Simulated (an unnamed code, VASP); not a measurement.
# Cross-check of Mo2CSO (Mo2COS MXene, 1 layer) between VASP and the unnamed code, part 2 of 2

Aim: how closely do two programs agree when they are given the same cell, functional and k mesh? Of the first pair: The structure shown is the start of the unnamed-code relaxation below; VASP solves that cell, so the two are compared at the walk's first step.

VASP 6.6.1 and the unnamed code.

So far: The structure; the unnamed code: relaxation, PBE; VASP: single point, PBE, start cell, pair 1.

## Step 3: VASP: single point, PBE, start cell, pair 1 (continued)

Level of this step: PBE, no spin polarisation; plane waves and PAW (S, Mo_sv, C, O) (VASP).

Numbers of over 12 decimals in the logs are rounded to 6 here.

From OUTCAR (step 3):

```text
ion  position               nearest neighbor table
   1  0.333  0.667  0.405-   2 2.44   2 2.44   2 2.44
   2  0.667  0.333  0.468-   4 2.12   4 2.12   4 2.12   1 2.44   1 2.44   1 2.44   3 2.96   3 2.96
                             3 2.96
   3  0.333  0.667  0.556-   5 2.05   5 2.05   5 2.05   4 2.12   4 2.12   4 2.12   2 2.96   2 2.96
                             2 2.96
   4  0.000  0.000  0.512-   2 2.12   2 2.12   2 2.12   3 2.12   3 2.12   3 2.12
   5  0.667  0.333  0.595-   3 2.05   3 2.05   3 2.05

  LATTYP: Found a hexagonal cell.
 ALAT       =     3.0247360000
 C/A-ratio  =     8.9764389355

 Subroutine GETGRP returns: Found  6 space group operations
 (whereof  6 operations were pure point group operations)

The static configuration has the point symmetry C_3v.

 Found     19 irreducible k-points:

   k-points           NKPTS =     19   k-points in BZ     NKDIM =     19   number of bands    NBANDS=     28

   dimension x,y,z NGX =    24 NGY =   24 NGZ =  210
   dimension x,y,z NGXF=    48 NGYF=   48 NGZF=  420

   ENCUT  =  520.0 eV  38.22 Ry    6.18 a.u.   5.62  5.62 50.48*2*pi/ulx,y,z

   NELECT =      44.0000    total number of electrons

 k-points in reciprocal lattice and weights: Automatic mesh
   0.00000000  0.00000000  0.00000000       0.007
   0.08333333  0.00000000  0.00000000       0.042
   0.16666667  0.00000000  0.00000000       0.042
   0.25000000  0.00000000  0.00000000       0.042
   0.33333333  0.00000000  0.00000000       0.042
   0.41666667  0.00000000  0.00000000       0.042
   0.50000000  0.00000000  0.00000000       0.021
   0.08333333  0.08333333  0.00000000       0.042
   0.16666667  0.08333333  0.00000000       0.083
[...]
0.33333333  0.25000000  0.00000000       0.083
   0.33333333  0.33333333  0.00000000       0.014

 dipolmoment           0.000000      0.000000      0.028963 electrons x Angstroem

 average (electrostatic) potential at core
       1 -93.1173       2 -83.6442       3 -84.2446       4 -56.6981       5 -77.5464

 E-fermi :  -0.9975

 k-point     1 :       0.0000    0.0000    0.0000
  band No.  band energies     occupation
    ...
     21      -2.3139      2.00000
     22      -1.6553      2.00000
     23      -1.6553      2.00000
     24      -1.0214      1.23441
     25      -1.0214      1.23440
     26       0.5985      0.00000
     27       1.1481      0.00000
     28       1.1481      0.00000

 k-point     2 :       0.0833    0.0000    0.0000
  band No.  band energies     occupation
    ...
     19      -3.3988      2.00000
     20      -3.1904      2.00000
     21      -2.5588      2.00000
     22      -1.5263      1.99995
     23      -1.3795      1.99904
     24      -0.9333      0.43359
     25      -0.8296      0.06721
     26       0.7490      0.00000
     27       0.9416      0.00000
     28       1.1580      0.00000

 k-point     3 :       0.1667    0.0000    0.0000
  band No.  band energies     occupation
    ...
     19      -3.6805      2.00000
     20      -3.3175      2.00000
     21      -3.0075      2.00000
     22      -1.5471      1.99997
     23      -1.1358      1.88149
     24      -0.7526      0.01481
     25      -0.1914      0.00000
     26       0.5772      0.00000
     27       1.1445      0.00000
     28       1.3967      0.00000

  Total        6.3574405      6.3574394      2.1657248      0.0000000     -0.0000000      0.0000000
  in kB       47.3473617     47.3473539     16.1293458      0.0000000     -0.0000000      0.0000000
  external PRESSURE =      36.9413538 kB  Pullay stress =       0.0000000 kB

  energy-cutoff  :      520.00
  volume of cell :      215.13
      direct lattice vectors                 reciprocal lattice vectors
     3.024736000  0.000000000  0.000000000     0.330607365  0.190876267  0.000000000
    -1.512368000  2.619498000  0.000000000     0.000000000  0.381752534  0.000000000
     0.000000000  0.000000000 27.151358000     0.000000000  0.000000000  0.036830570

 POSITION                                       TOTAL-FORCE (eV/Angst)
 -----------------------------------------------------------------------------------
     -0.00000      1.74633     11.00000         0.000000      0.000000     -0.266330
      1.51237      0.87317     12.69836        -0.000000      0.000000      0.034391
     -0.00000      1.74633     15.08532        -0.000000      0.000000     -0.910189
      0.00000      0.00000     13.89184        -0.000000      0.000000      0.003957
      1.51237      0.87317     16.15136         0.000000     -0.000000      1.138171
 -----------------------------------------------------------------------------------
    total drift:                                0.000001      0.000005      0.001016

  FREE ENERGIE OF THE ION-ELECTRON SYSTEM (eV)
  ---------------------------------------------------
  free  energy   TOTEN  =       -42.9517105529 eV

  energy  without entropy=      -42.9177506771  energy(sigma->0) =      -42.93473062

 vacuum level on the upper side and lower side of the slab         4.741         4.080

 total charge
# of ion       s       p       d       tot
------------------------------------------
    1        1.373   2.326   0.000   3.699
    2        2.306   6.261   4.042  12.608
    3        2.301   6.277   3.899  12.476
    4        0.892   1.597   0.000   2.489
    5        1.576   3.432   0.000   5.008
--------------------------------------------------
tot          8.448  19.892   7.941  36.280

[... 3 further parts left out ...]
```

## Step 4: Comparison

Known differences besides the potentials themselves: the cutoff is 420 eV in the unnamed code and 520 eV in VASP. Total energies have different zeros and are not compared.

Forces (eV/Å; atoms numbered as in POSCAR):

```
atom       unnamed x, y, z          VASP x, y, z
  S1  0.000, 0.000, -0.275  0.000, 0.000, -0.266
 Mo2   0.000, 0.000, 0.064   0.000, 0.000, 0.034
 Mo3  0.000, 0.000, -0.886  0.000, 0.000, -0.910
  C4   0.000, 0.000, 0.001   0.000, 0.000, 0.004
  O5   0.000, 0.000, 1.096   0.000, 0.000, 1.138
```

The forces differ by 15 meV/Å r.m.s., which is 3.9 % of the r.m.s. force of 0.383 eV/Å (both taken over all components). Where the cell holds vacuum, a pressure given here is an average over it and none of the material.

## Step 5: unnamed code: relaxation, PBE

This run makes the geometry at which the two programs are then compared.

The structure compared here is the end of the unnamed-code relaxation.

This is the run of step 2 again, met here at its other cell.

## Step 6: VASP: single point, PBE, cell relaxed in part, pair 2

The same cell, functional, mesh and smearing now go to VASP, with its own data sets.

INCAR

```
SYSTEM = Mo2CSO
PREC = Accurate
ENCUT = 600
EDIFF = 1E-06
NELM = 120
ISMEAR = -1
SIGMA = 0.05
LREAL = .FALSE.
ALGO = Normal
GGA = PE
NBANDS = 28
LASPH = .TRUE.
LORBIT = 11
LWAVE = .FALSE.
LCHARG = .FALSE.
ISIF = 2
LDIPOL = .TRUE.
IDIPOL = 3
DIPOL = 0.5 0.5 0.507
LVHAR = .TRUE.
GGA_COMPAT = .FALSE.
NELMDL = -8
KPAR = 2
```

POSCAR

```
Mo2CSO
1.0
    3.1639975053      0.0000000000      0.0000000000
   -1.5819987526      2.7401022171      0.0000000000
    0.0000000000      0.0000000000     27.1513579428
S Mo C O
1 2 1 1
Direct
    0.3333333333      0.6666666667      0.4095968229
    0.6666666666      0.3333333334      0.4707097532
    0.3333333333      0.6666666667      0.5516451217
    1.0000000000      0.0000000000      0.5113922251
    0.6666666666      0.3333333334      0.5915890606
```

KPOINTS

```
Automatic mesh
0
Gamma
12 12 1
0 0 0
```

Potentials, in the order of the species: S, Mo_sv, C and O (PBE family, release 64).

On the command line:

```sh
$ mpirun -np 2 vasp_std
```

Output:

```text
[... set-up lines as in an earlier step ...]
 entering main loop
       N       E                     dE             d eps       ncg     rms          rms(c)
DAV:   1     0.436639899896E+03    0.43664E+03   -0.25603E+04  1336   0.146E+03
DAV:   2    -0.171193495027E+02   -0.45376E+03   -0.44618E+03  1376   0.362E+02
DAV:   3    -0.500550132042E+02   -0.32936E+02   -0.31942E+02  1256   0.917E+01
DAV:   4    -0.511715632425E+02   -0.11166E+01   -0.11017E+01  1440   0.162E+01
[...]
DAV:  30    -0.432910924948E+02   -0.25505E-05   -0.94950E-08   612   0.166E-03    0.107E-03
DAV:  31    -0.432910936165E+02   -0.11218E-05   -0.37457E-08   564   0.791E-04    0.767E-04
DAV:  32    -0.432910938876E+02   -0.27109E-06   -0.12511E-08   532   0.512E-04
   1 F= -.43291094E+02 E0= -.43280449E+02  d E =-.212896E-01
```

From OUTCAR (step 6):

```text
  Total        0.0773616      0.0773616      0.0117832      0.0000000      0.0000000     -0.0000000
  in kB        0.5265524      0.5265524      0.0802011      0.0000000      0.0000000     -0.0000000
  external PRESSURE =       0.3777687 kB  Pullay stress =       0.0000000 kB

 POSITION                                       TOTAL-FORCE (eV/Angst)
 -----------------------------------------------------------------------------------
     -0.00000      1.82673     11.12111        -0.000000      0.000000      0.009226
      1.58200      0.91337     12.78041         0.000000     -0.000000     -0.048588
     -0.00000      1.82673     14.97791        -0.000000     -0.000000      0.010904
      0.00000      0.00000     13.88499        -0.000000      0.000000      0.001764
      1.58200      0.91337     16.06245        -0.000000      0.000000      0.026694
 -----------------------------------------------------------------------------------
    total drift:                                0.000001     -0.000001     -0.000005

  FREE ENERGIE OF THE ION-ELECTRON SYSTEM (eV)
  ---------------------------------------------------
  free  energy   TOTEN  =       -43.2910938876 eV

  energy  without entropy=      -43.2698042770  energy(sigma->0) =      -43.28044908

[... 1 part as in an earlier step ...]

[... 2 further parts left out ...]
[key lines of the parts left out:]
E-fermi :  -1.6554
```

## Step 7: Side by side

What differs besides the data sets and the points named for the pairs above, as far as they apply: the cutoff is 420 eV in the unnamed code and 600 eV in VASP; the unnamed code's pressure holds a Pulay correction, VASP's none. Total energies have different zeros and are not compared.

The two programs side by side:

| quantity | unnamed code | VASP | difference |
| --- | --- | --- | --- |
| pressure (GPa) | 0.00 | 0.04 | -0.03 |
| work function, lower of the two faces (eV) | 5.28 | 5.26 | +0.02 |
| work function, higher of the two faces (eV) | 6.19 | 6.21 | -0.02 |

The largest component of a force difference here is 48 meV/Å. Where the cell holds vacuum, a pressure given here is an average over it and none of the material.

## Step 8: What came out

| Property | Result |
| --- | --- |
| r.m.s. force difference (single point, PBE, start cell, pair 1) | 3.9 % of the r.m.s. force |
| r.m.s. force difference (single point, PBE, cell relaxed in part, pair 2) | 15 meV/Å |

What this shows: The r.m.s. force difference is 3.9 % of the r.m.s. force (single point, PBE, start cell, pair 1), beyond the 3 % picked in this series as the mark of a large difference. What causes the difference of the single point, PBE, start cell, pair 1 pair stays open here. What causes the difference of the single point, PBE, cell relaxed in part, pair 2 pair stays open here. Such differences can come from data sets, numerical settings and the points named under the comparisons, not from the functional's error against experiment.

[Lines on the potential files, build, host, timing and source positions are cut from VASP's logs without a mark.]

[Logs are printed without paths, hosts, clocks, repeated set-up lines and the standing remarks that a program may print on its own settings, such as how far it seeks lower states.]

[Hosts, paths, dates, database ids (printed as entryN), source tags and the programs' standing remarks are cut or masked in the printed files.]

[VASP runs that did not converge can be left out without a line of their own.]
